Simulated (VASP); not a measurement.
A convergence study with VASP on PbO (litharge): a few settings are varied, all else stays as given below, so the limit is that of these other settings. The cell's lengths are 1 % over those of the tabulated start and one atom is moved, so it is off equilibrium.

```yaml
crystal:
  lattice:
    - [4.01980, 0.00000, 0.00000]
    - [0.00000, 4.01980, 0.00000]
    - [0.00000, 0.00000, 5.07020]
  atoms:
    - { symbol: Pb, position: [0.50000, 0.00000, 0.76500] }
    - { symbol: Pb, position: [0.00000, 0.50000, 0.23500] }
    - { symbol: O, position: [0.50000, 0.50000, 0.00000] }
    - { symbol: O, position: [0.01507, 0.00000, 0.00000] }
```

All values below come from PBE GGA, VASP's PBE PAW potentials (set 64) (plane waves; VASP). The last row used: 900 eV cut-off, 4×4×3 Γ-centred mesh, Gaussian smearing of 0.050 eV, potentials Pb_d O_h.

Unless said otherwise, spin-orbit coupling is left out, though it shifts the bands of the heavy elements here. Gaps are read on the run's mesh, which can miss a band edge. Energies of different potentials or hybrids have different zeros.

| setting | E (eV/atom) | pressure (GPa) | largest force (eV/Å) | gap on the mesh (eV) | plane waves |
|---|---|---|---|---|---|
| ENCUT = 300, POTCAR Pb_d O | -5.4305 | -16.51 | 0.342 | 1.288 | 988 |
| ENCUT = 520, POTCAR Pb_d O | -5.3636 | 2.21 | 0.393 | 1.309 | 2235 |
| ENCUT = 900, POTCAR Pb_d O | -5.3665 | 2.29 | 0.393 | 1.310 | 5052 |
| ENCUT = 300, POTCAR Pb O | -5.4850 | -16.69 | 0.394 | 1.256 | 988 |
| ENCUT = 400, POTCAR Pb O | -5.4232 | -0.81 | 0.444 | 1.287 | 1521 |
| ENCUT = 520, POTCAR Pb O | [?] | [?] | [?] | [?] | 2235 |
| ENCUT = 700, POTCAR Pb O | -5.4171 | 1.56 | 0.439 | 1.282 | 3462 |
| ENCUT = 900, POTCAR Pb O | -5.4176 | 1.71 | 0.439 | 1.283 | 5052 |
| ENCUT = 300, POTCAR Pb_d O_s | -5.3615 | 1.03 | 0.393 | 1.312 | 988 |
| ENCUT = 400, POTCAR Pb_d O_s | -5.3619 | 2.16 | 0.395 | 1.309 | 1521 |
| ENCUT = 520, POTCAR Pb_d O_s | -5.3642 | 2.18 | 0.395 | 1.310 | 2235 |
| ENCUT = 700, POTCAR Pb_d O_s | [?] | [?] | 0.396 | 1.310 | 3462 |
| ENCUT = 900, POTCAR Pb_d O_s | -5.3648 | 2.33 | 0.396 | 1.310 | 5052 |
| ENCUT = 300, POTCAR Pb_d O_h | -4.8092 | -94.43 | 1.019 | 0.677 | 988 |
| ENCUT = 400, POTCAR Pb_d O_h | -4.9587 | -60.32 | 0.553 | 1.217 | 1521 |
| ENCUT = 520, POTCAR Pb_d O_h | -5.2597 | -24.98 | 0.412 | 1.244 | 2235 |
| ENCUT = 700, POTCAR Pb_d O_h | -5.3576 | -2.68 | 0.378 | 1.306 | 3462 |
| ENCUT = 900, POTCAR Pb_d O_h | -5.3667 | 2.04 | 0.392 | 1.310 | 5052 |

### Question
What belongs in the gaps?

### Answer

- ENCUT = 700, POTCAR Pb_d O_s, E (eV/atom): -5.3646
- ENCUT = 700, POTCAR Pb_d O_s, pressure (GPa): 2.32
- ENCUT = 520, POTCAR Pb O, E (eV/atom): -5.4150
- ENCUT = 520, POTCAR Pb O, pressure (GPa): 1.66
- ENCUT = 520, POTCAR Pb O, largest force (eV/Å): 0.440
- ENCUT = 520, POTCAR Pb O, gap on the mesh (eV): 1.281

Left out are rungs that failed or repeat a setting and relaxations that didn't move; long series are thinned to 24 rows.

The compound is PbO in the litharge structure. The cell was not relaxed at this level, it is distorted from the ideal structure.
